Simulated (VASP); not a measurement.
All values below come from LDA (Ceperley-Alder, Perdew-Zunger), VASP's LDA PAW potentials (set 64) (plane waves; VASP).

VASP input:

### POSCAR
```
LiI
1
    0.0000000000     2.9593936975     2.9593936975
    2.9593936975     0.0000000000     2.9593936975
    2.9593936975     2.9593936975     0.0000000000
Li I
1 1
Direct
  0.0000000000   0.0000000000   0.0000000000
  0.5000000000   0.5000000000   0.5000000000
```

**INCAR**
```
# general
SYSTEM   =  LiI
PREC     =  Accurate
ENCUT    =  520
LREAL    =  .FALSE.
LASPH    =  .TRUE.

# electronic loop
EDIFF    =  1E-7
NELM     =  100
ALGO     =  Normal
LMAXMIX  =  4

# smearing
ISMEAR   =  0
SIGMA    =  0.05

# ions
ISIF     =  2

# output
LWAVE    =  .FALSE.
LCHARG   =  .FALSE.
```

**KPOINTS**
```
Automatic mesh
0
Gamma
8 8 8
0 0 0
```

POTCAR, in this order: Li_sv I (LDA.64 set). Program: vasp_std.

Q: Predict the energy per atom (σ→0), pressure.

A: 
```yaml
energy per atom (σ→0): -3.275 eV/atom
pressure: -1.31 GPa
```

File OSZICAR:
```
...
DAV:   6    -0.655195431746E+01    0.13628E-01   -0.16268E-02   737   0.694E-01    0.145E+00
DAV:   7    -0.654944253599E+01    0.25118E-02   -0.16657E-02   789   0.750E-01    0.219E-01
DAV:   8    -0.654937289438E+01    0.69642E-04   -0.14989E-03   575   0.301E-01    0.333E-02
DAV:   9    -0.654938333084E+01   -0.10436E-04   -0.44615E-05   677   0.555E-02    0.220E-02
DAV:  10    -0.654938387787E+01   -0.54703E-06   -0.36025E-06   727   0.127E-02    0.418E-03
DAV:  11    -0.654938406025E+01   -0.18238E-06   -0.19133E-07   615   0.410E-03    0.387E-03
DAV:  12    -0.654938403827E+01    0.21979E-07   -0.29801E-08   344   0.133E-03
   1 F= -.65493840E+01 E0= -.65493840E+01  d E =-.880119E-27
```

The compound is LiI in the rock salt structure. This cell is one point of a volume scan, at 1.06 of the reference volume.
